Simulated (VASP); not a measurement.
VASP runs on Rh₂YGe₂ (space group I4/mmm) share one base input (PBEsol GGA, plane waves, VASP's PBE PAW potentials (set 64)) and change the settings named in each case.

KPOINTS:
```
kpoints
0
G
  7 7 7
0 0 0
```

File POSCAR:
```
Y(GeRh)2
1.0
 -2.0515000000   2.0515000000   5.1035000000
  2.0515000000  -2.0515000000   5.1035000000
  2.0515000000   2.0515000000  -5.1035000000
Y Ge Rh
1 2 2
Cart
  0.0000000000   0.0000000000   0.0000000000
  0.0000000000  -0.0000000000   3.8582460000
 -0.0000000000   0.0000000000   6.3487540000
  0.0000000000   2.0515000000   2.5517500000
  2.0515000000   0.0000000000   2.5517500000
```

### INCAR
```
SYSTEM=Y(GeRh)2
PREC=Accurate; ENCUT=300; LREAL=.FALSE.
LASPH=.TRUE.
EDIFF=1E-6; NELM=100; ALGO=Normal
LMAXMIX=4
ISMEAR=-1; SIGMA=0.1
GGA=PS
ISIF=2
LWAVE=.FALSE.; LCHARG=.FALSE.
```

POTCAR, in this order: Y_sv Ge_d Rh_pv (PBE.64 set). Program: vasp_std.

```csv
change,E(σ→0) (eV/atom),pressure (GPa),largest force (eV/Å),−TS (eV)
base run,-7.5275,-1.58,0.051,-0.0867
"GGA removed, POTCAR Y_sv Ge_d Rh_pv (LDA.64 set)",-7.8791,(withheld),0.066,-0.0878
"GGA_COMPAT = .FALSE., LNONCOLLINEAR = .TRUE., LSORBIT = .TRUE., MAGMOM = 0.0 0.0 0.0 0.0 0.0 0.0 0.0 0.0 0.0 0.0 0.0 0.0 0.0 0.0 0.0, program vasp_ncl",-7.6009,(withheld),0.060,-0.0870
KPOINTS 6×6×6 Γ-centred mesh,-7.5314,-1.63,0.022,-0.0723
```

Problem. Fill in the missing entries.

Solution. 
- GGA_COMPAT = .FALSE., LNONCOLLINEAR = .TRUE., LSORBIT = .TRUE., MAGMOM = 0.0 0.0 0.0 0.0 0.0 0.0 0.0 0.0 0.0 0.0 0.0 0.0 0.0 0.0 0.0, program vasp_ncl, pressure (GPa): -1.45
- GGA removed, POTCAR Y_sv Ge_d Rh_pv (LDA.64 set), pressure (GPa): -5.05

Energies of different potentials or functionals have different zeros.  At 300 eV the pressure can carry a Pulay error. The largest force and −TS aren't converged with the k-mesh: between 6×6×6 and 7×7×7 their listed values move more than they do with LDA or spin–orbit coupling.

Left out are runs that ran out of time, are held back, or changed the cell or the kind of run, fixed moments of cells without a moment, rows past the twelfth, gaps on odd meshes, pressures of charged cells and columns that move by less than the noise.

The structure comes from a measured Rh2YGe2 entry of the Crystallography Open Database, whose conditions weren't checked. The cell was not relaxed at this level, forces remain on its atoms.
